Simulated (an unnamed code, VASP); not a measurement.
## Two plane-wave programs on TaSO

```
Ta O S
1.0
     3.18044    0.00000    0.00000
    -1.59022    2.75434    0.00000
     0.00000    0.00000   43.22117
Ta O S
2 2 2
Direct
  0.00000 0.00000 0.44497
  0.66667 0.33333 0.56836
  0.33333 0.66667 0.46887
  0.33333 0.66667 0.59242
  0.66667 0.33333 0.40759
  0.00000 0.00000 0.53113
```

Alike in both runs: functional PBE; dispersion D3(BJ); k mesh 15 × 15 × 1; occupations gaussian, width 0.1 eV; no spin polarisation.

The unnamed code relaxed the structure, and its values are those at the end. VASP's run is a single point on that final structure, the one shown.

|  | VASP | unnamed code |
| --- | --- | --- |
| version | VASP 6.6.1 | unnamed code |
| potentials or method | VASP PAW PBE potentials, release 64 (Ta_pv, O, S) | scalar-relativistic, plane waves, PAW |
| plane-wave cutoff (eV) | 520 | 420 |
| valence electrons in the cell | 46 | 50 |

|  | VASP | unnamed code | unnamed code less VASP |
| --- | --- | --- | --- |
| gap on the k mesh at the Fermi level (eV) | none | none | - |
| rms of the force components (eV/Å) | 0.024 | 0.002 | -0.0219 |

A gap of «none» marks a metal or a gap that the smearing closes. The two sets of potentials don't hold the same shells in valence. The unnamed code warned: «stress_scf_threshold_loose».

Spin-orbit coupling is left out, which matters for the levels of Ta.
